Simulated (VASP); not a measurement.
A cell of Ti (hcp) near equilibrium:

```xyz
2
Lattice="1.4642 -2.5361 0.0000 1.4642 2.5361 0.0000 0.0000 0.0000 4.6423" Properties=species:S:1:pos:R:3 pbc="T T T"
Ti     1.4642     0.8454     1.1606
Ti     1.4642    -0.8454     3.4817
```

Method: PBE GGA, VASP's PBE PAW potentials (set 64) (plane waves; VASP).

| run | ΔE (meV/atom) | σxx | σyy | σzz | largest shear component, with its sign (GPa) | largest force (eV/Å) |
|---|---|---|---|---|---|---|
| as it is | 0.0 | 0.62 | 0.62 | 0.43 | 0.00 | 0.000 |
| after one change | 0.3 | 0.32 | 0.91 | 0.44 | 0.00 | 0.042 |
Stress is in GPa, positive when the cell is compressed.

Problem. Name the change that produced these shifts.
A) biaxial strain of -0.5 % in the xy plane
B) biaxial strain of +0.5 % in the yz plane
C) uniaxial strain of +0.5 % along y with the ions relaxed
D) atom 1 (Ti) moved by -0.025 Å along y

Solution. D, atom 1 (Ti) moved by -0.025 Å along y

The crystal is elemental Ti in the hcp structure.
